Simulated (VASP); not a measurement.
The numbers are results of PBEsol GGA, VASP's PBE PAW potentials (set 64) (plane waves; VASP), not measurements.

VASP input:

### KPOINTS
```
Regular mesh
0
G
12 12 5
0 0 0
```

### POSCAR
```
SnO
1
    2.9277585663     0.0000000006    -0.0000000000
   -1.4638792825     2.5355138617     0.0000000000
    0.0000000000     0.0000000000     6.9878143154
Sn O
2 2
Direct
  0.3333330000   0.6666670000   0.0363695163
  0.6666670000   0.3333330000   0.5363695163
  0.3333330000   0.6666670000   0.3386304837
  0.6666670000   0.3333330000   0.8386304837
```

### INCAR
```
! general
SYSTEM  = SnO
PREC    = Accurate
ENCUT   = 620   ! plane-wave cut-off (eV)
LREAL   = F
LASPH   = T

! electronic loop
EDIFF   = 1E-6   ! SCF stop (eV)
NELM    = 100
ALGO    = Normal
LMAXMIX = 4   ! l cut-off of mixed one-centre charges

! smearing
ISMEAR  = 1
SIGMA   = 0.1   ! width (eV)

! functional
GGA     = PS

! ions
IBRION  = 2
NSW     = 40   ! most ionic steps
ISIF    = 3   ! ions, shape and volume
EDIFFG  = -0.02   ! ionic stop
PSTRESS = 300   ! kbar

! output
LWAVE   = F
LCHARG  = F
```

POTCAR, in this order: Sn_d O (PBE.64 set). Program: vasp_std.

The run wrote:

**OUTCAR**
```
 ion  position               nearest neighbor table
   1  0.333  0.667  0.036-   3 2.11   4 2.18   4 2.18   4 2.18
   2  0.667  0.333  0.536-   4 2.11   3 2.18   3 2.18   3 2.18
   3  0.333  0.667  0.339-   1 2.11   2 2.18   2 2.18   2 2.18
   4  0.667  0.333  0.839-   2 2.11   1 2.18   1 2.18   1 2.18
  LATTYP: Found a hexagonal cell.
 ALAT       =     2.9277585663
 C/A-ratio  =     2.3867454085
 Subroutine PRICEL returns:
 Original cell was already a primitive cell.
 Subroutine GETGRP returns: Found 12 space group operations
The static configuration has the point symmetry C_3v.
 The point group associated with its full space group is C_6v.
The dynamic configuration has the point symmetry C_3v.
 Subroutine INISYM returns: Found 12 space group operations
 Subroutine IBZKPT returns following result:
 Found     57 irreducible k-points:

 Following reciprocal coordinates:
            Coordinates               Weight
  0.000000  0.000000  0.000000      1.000000
  0.083333  0.000000  0.000000      6.000000
  0.166667  0.000000  0.000000      6.000000
  0.250000 -0.000000  0.000000      6.000000
  0.333333  0.000000  0.000000      6.000000
...
```

**OSZICAR**
```
       N       E                     dE             d eps       ncg     rms          rms(c)
DAV:   1     0.440285198083E+03    0.44029E+03   -0.23567E+04  2776   0.316E+03
DAV:   2     0.338584973863E+02   -0.40643E+03   -0.39906E+03  2920   0.645E+02
DAV:   3    -0.222756306588E+02   -0.56134E+02   -0.55500E+02  3312   0.208E+02
DAV:   4    -0.243431738823E+02   -0.20675E+01   -0.20654E+01  3128   0.422E+01
DAV:   5    -0.243913983736E+02   -0.48224E-01   -0.48220E-01  3448   0.682E+00    0.110E+01
DAV:   6    -0.215300855483E+02    0.28613E+01   -0.18039E+01  4608   0.535E+01    0.523E+00
DAV:   7    -0.215040755256E+02    0.26010E-01   -0.15064E+00  2952   0.930E+00    0.236E+00
DAV:   8    -0.214856517462E+02    0.18424E-01   -0.29467E-01  3720   0.385E+00    0.761E-01
DAV:   9    -0.214742500784E+02    0.11402E-01   -0.57306E-02  4376   0.312E+00    0.151E-01
DAV:  10    -0.214747065675E+02   -0.45649E-03   -0.77698E-03  4064   0.973E-01    0.110E-01
DAV:  11    -0.214745176444E+02    0.18892E-03   -0.14922E-03  4208   0.430E-01    0.212E-02
DAV:  12    -0.214745312651E+02   -0.13621E-04   -0.14656E-04  2968   0.987E-02    0.177E-02
DAV:  13    -0.214745281528E+02    0.31124E-05   -0.10850E-05  4144   0.272E-02    0.441E-03
DAV:  14    -0.214745276443E+02    0.50848E-06   -0.11037E-06  1792   0.127E-02
   1 F= -.11761530E+02 E0= -.11761717E+02  d E =-.117615E+02
```

File OUTCAR:
```
------------------------ aborting loop because EDIFF is reached ----------------------------------------
  FORCE on cell =-STRESS in cart. coord.  units (eV):
  Direction    XX          YY          ZZ          XY          YZ          ZX
  --------------------------------------------------------------------------------------
  Total        9.6681889      9.6681932      9.7471698      0.0000000      0.0000000     -0.0000000
  in kB      298.6160207    298.6161543    301.0554603      0.0000001      0.0000000     -0.0000000
  external PRESSURE =      -0.5707882 kB  Pullay stress =     300.0000000 kB
  volume of cell :       51.87
      direct lattice vectors                 reciprocal lattice vectors
     2.927758566  0.000000001  0.000000000     0.341558218  0.197198685  0.000000000
    -1.463879282  2.535513862  0.000000000    -0.000000000  0.394397370  0.000000000
     0.000000000  0.000000000  6.987814315     0.000000000  0.000000000  0.143106264
 POSITION                                       TOTAL-FORCE (eV/Angst)
 -----------------------------------------------------------------------------------
     -0.00000      1.69034      0.25414         0.000000      0.000000     -0.016813
      1.46388      0.84517      3.74805        -0.000000     -0.000000     -0.016813
     -0.00000      1.69034      2.36629         0.000000      0.000000      0.016813
      1.46388      0.84517      5.86019        -0.000000      0.000000      0.016813
 -----------------------------------------------------------------------------------
    total drift:                               -0.002072      0.001196      0.000784
  FREE ENERGIE OF THE ION-ELECTRON SYSTEM (eV)
  ---------------------------------------------------
  free  energy   TOTEN  =       -21.4745276443 eV

  energy  without entropy=      -21.4750885132  energy(sigma->0) =      -21.47471460
  enthalpy is  TOTEN    =       -11.7615301203 eV   P V=        9.7129975240

 reached required accuracy - stopping structural energy minimisation
```
(Selected blocks of OUTCAR.)

**OUTCAR**
```
 val. band max:       10.3755435180   @ k =   0.1667   0.0000   0.0000

 cond. band min:      10.4697848094   @ k =   0.3333   0.3333   0.4000


 Fermi energy:        10.4677256662

 k-point     1 :       0.0000    0.0000    0.0000
  band No.  band energies     occupation
      1     -11.4814      2.00000
      2     -11.3958      2.00000
      3     -11.2236      2.00000
      4     -11.2236      2.00000
      5     -11.2213      2.00000
      6     -11.2213      2.00000
      7     -10.8549      2.00000
      8     -10.8549      2.00000
      9     -10.8267      2.00000
     10     -10.8267      2.00000
     11      -9.9148      2.00000
     12      -9.2542      2.00000
     13      -1.5743      2.00000
     14       2.8941      2.00000
     15       4.2798      2.00000
     16       7.4549      2.00000
     17       7.4550      2.00000
     18       7.7463      2.00000
     19       7.7463      2.00000
     20      10.3201      2.05737
     21      12.5881      0.00000
     22      16.2820      0.00000
     23      20.3211      0.00000
     24      21.7356      0.00000

 k-point     2 :       0.0833    0.0000    0.0000
  band No.  band energies     occupation
      1     -11.4746      2.00000
      2     -11.3984      2.00000
      3     -11.2421      2.00000
      4     -11.2213      2.00000
      5     -11.1914      2.00000
      6     -11.1892      2.00000
      7     -10.9057      2.00000
      8     -10.8774      2.00000
      9     -10.8609      2.00000
     10     -10.8308      2.00000
     11      -9.7745      2.00000
     12      -9.1320      2.00000
     13      -1.4366      2.00000
     14       2.9026      2.00000
     15       4.3619      2.00000
     16       7.0281      2.00000
     17       7.3843      2.00000
     18       7.6054      2.00000
     19       7.7023      2.00000
     20      10.3476      2.07074
     21      13.0323      0.00000
     22      16.4583      0.00000
     23      19.9754      0.00000
     24      20.5058      0.00000
...
```

Unless said otherwise, spin-orbit coupling is left out, though it shifts the bands of the heavy elements here.

The structure was generated: SnO was put into the wurtzite type (P6_3mc), which need not be its known phase. It was relaxed first under an external pressure of 30 GPa.
